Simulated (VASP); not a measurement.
VASP runs on Mg$_{2}$Sn (antifluorite) share one base input (PBE GGA, plane waves, VASP's PBE PAW potentials (set 64)) and change the settings named in each case.

INCAR:
```
SYSTEM=Mg2Sn
PREC=Accurate; ENCUT=400; LREAL=.FALSE.
LASPH=.TRUE.
EDIFF=1E-6; NELM=100; ALGO=Normal
LMAXMIX=4
ISMEAR=0; SIGMA=0.05
GGA=PE
ISIF=2
LWAVE=.FALSE.; LCHARG=.FALSE.
```

File KPOINTS:
```
Automatic mesh
0
Gamma
5 5 5
0 0 0
```

File POSCAR:
```
Mg2Sn
1
    0.0000000000     3.3450450000     3.3893810000
    3.4453600000     0.0000000000     3.3893810000
    3.4453600000     3.3450450000     0.0000000000
Mg Sn
2 1
Direct
  0.2500000000   0.2500000000   0.2500000000
  0.7500000000   0.7500000000   0.7500000000
 -0.0058910000   0.0058910000   0.0058910000
```

POTCAR, in this order: Mg Sn_d (PBE.64 set). Program: vasp_std.

| change | E(σ→0) (eV/atom) | pressure (GPa) |
|---|---|---|
| base run | -2.4516 | 0.49 |
| GGA = RP | -2.2090 | 1.66 |
| GGA = RE | -2.2463 | ___ |
| GGA = AM | -2.5539 | ___ |
| IVDW = 13 | -2.6728 | -0.95 |

Task: Some entries are withheld; supply them.

Result: 
- GGA = AM, pressure (GPa): -0.63
- GGA = RE, pressure (GPa): 1.39

Energies of different potentials or functionals have different zeros. Unless said otherwise, spin-orbit coupling is left out, though it shifts the bands of the heavy elements here.

Left out are runs that ran out of time, are held back, or changed the cell or the kind of run, fixed moments of cells without a moment, rows past the twelfth, gaps on odd meshes, pressures of charged cells and columns that move by less than the noise.

The compound is Mg2Sn in the antifluorite structure. The cell was not relaxed at this level, it is distorted from the ideal structure.
